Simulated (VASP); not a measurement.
Here is the system:

```xyz
6
Lattice="4.3994 0.0000 0.0000 0.0000 4.3994 0.0000 0.0000 0.0000 2.8521" Properties=species:S:1:pos:R:3 pbc="T T T"
Mn     0.0000     0.0000     2.8521
Mn     2.1997     2.1997     1.4261
O      1.3353     1.3353     0.0000
O      3.5350     0.8644     1.4261
O      0.8644     3.5350     1.4261
O      3.0641     3.0641     0.0000
```
Starting moments (μB, in the order of the record's atoms Mn Mn O O O O): 2.4 -2.4 0.0 0.0 0.0 0.0.

Computed with rev-vdW-DF2, VASP's PBE PAW potentials (set 64) (plane waves; VASP). Run with 520 eV cut-off, 8×8×12 Γ-centred mesh, tetrahedra with Blöchl corrections, potentials Mn_pv O.

Q: Tabulate the total density of states (states/eV per cell) against energy (eV; zero at the valence-band maximum or, without a gap, the Fermi level).

A: 
```
E (eV) | DOS (states/eV)
    -9.98 |  0.00
    -9.38 |  0.00
    -8.89 |  0.00
    -8.29 |  0.00
    -7.80 |  0.00
    -7.20 | ####### 1.33
    -6.61 | ######################### 4.90
    -6.11 | ############################# 5.81
    -5.51 | ############ 2.31
    -4.92 | #################### 3.92
    -4.42 | ######################## 4.69
    -3.83 | ######################### 4.98
    -3.23 | ################### 3.71
    -2.73 | ################### 3.69
    -2.14 | ################# 3.27
    -1.64 | ############################## 5.92
    -1.05 | ########################## 5.19
    -0.45 | ################ 3.21
     0.05 | ##### 0.98
     0.64 | ############# 2.60
     1.14 | ############################# 5.64
     1.73 | ######################## 4.71
     2.33 | ################## 3.49
     2.83 | #### 0.89
     3.42 |  0.00
```
Within 2 eV below the Fermi level the largest weight inside VASP's projection spheres is Mn d, then O p.

The compound is MnO2 in the rutile structure. It was relaxed first.
